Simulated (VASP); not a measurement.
# ZnCr: single point with PBE

The system is ZnCr.

```
Zn Cr
1.0
     2.74121    0.00000    0.00000
     0.00000    2.74121    0.00000
     0.00000    0.00000    3.73239
Zn Cr
1 1
Direct
  0.50000 0.50000 0.50000
  0.00000 0.00000 0.00000
```

The cell was built by a generator and needn't be a form met in nature.

| Property | Result |
| --- | --- |
| Program | VASP 6.6.1 |
| Task | single point |
| Functional | PBE |
| Potentials or basis | VASP PAW PBE potentials, release 64 (Zn, Cr_pv) |
| Cutoff | 520 eV |
| k mesh | 10 × 10 × 7 |
| Occupations | fermi-dirac, width 0.05 eV |
| Spin | collinear spin, ferromagnetic start |
| Starting moments | [0.0, 3.0] μB |

```
Pressure                                              : -8.6 GPa
Band gap on the k mesh                                : none (metal or under the smearing width)
Net moment                                            : 1.34 μB per cell
Site moments                                          : Zn -0.04; Cr +1.35 μB
Valence electrons inside the program's atomic spheres : Zn 10.89; Cr 10.65
```

Stress tensor (GPa, compression positive):
```
-11.22   0.00   0.00
  0.00 -11.22   0.00
  0.00   0.00  -3.36
```

Levels at points of the mesh, in eV from the Fermi level:
Spin up:
```
           k point  band 11  band 12  band 13  band 14  band 15  band 16
(0.00, 0.00, 0.00)    -1.91     0.32     0.32     0.78     1.37     6.74
(0.50, 0.00, 0.00)    -2.08    -1.68    -0.29     0.35     2.22     6.75
(0.50, 0.50, 0.00)    -0.71    -0.55     0.59     0.59     1.59     5.34
```
Spin down:
```
           k point  band 8  band 9  band 10  band 11  band 12  band 13  band 14  band 15
(0.00, 0.00, 0.00)   -6.75   -6.56    -1.06    -0.88     1.50     1.53     1.53     2.13
(0.50, 0.00, 0.00)   -6.67   -3.97    -3.39    -1.23    -0.51     0.95     1.59     3.41
(0.50, 0.50, 0.00)   -6.30   -2.41     0.34     0.34     0.62     0.62     0.80     2.68
```

Run time: 40 s on 1 thread of Intel(R) Xeon(R) 6975P-C (Granite Rapids), on a shared host, peak memory 0.19 GiB.
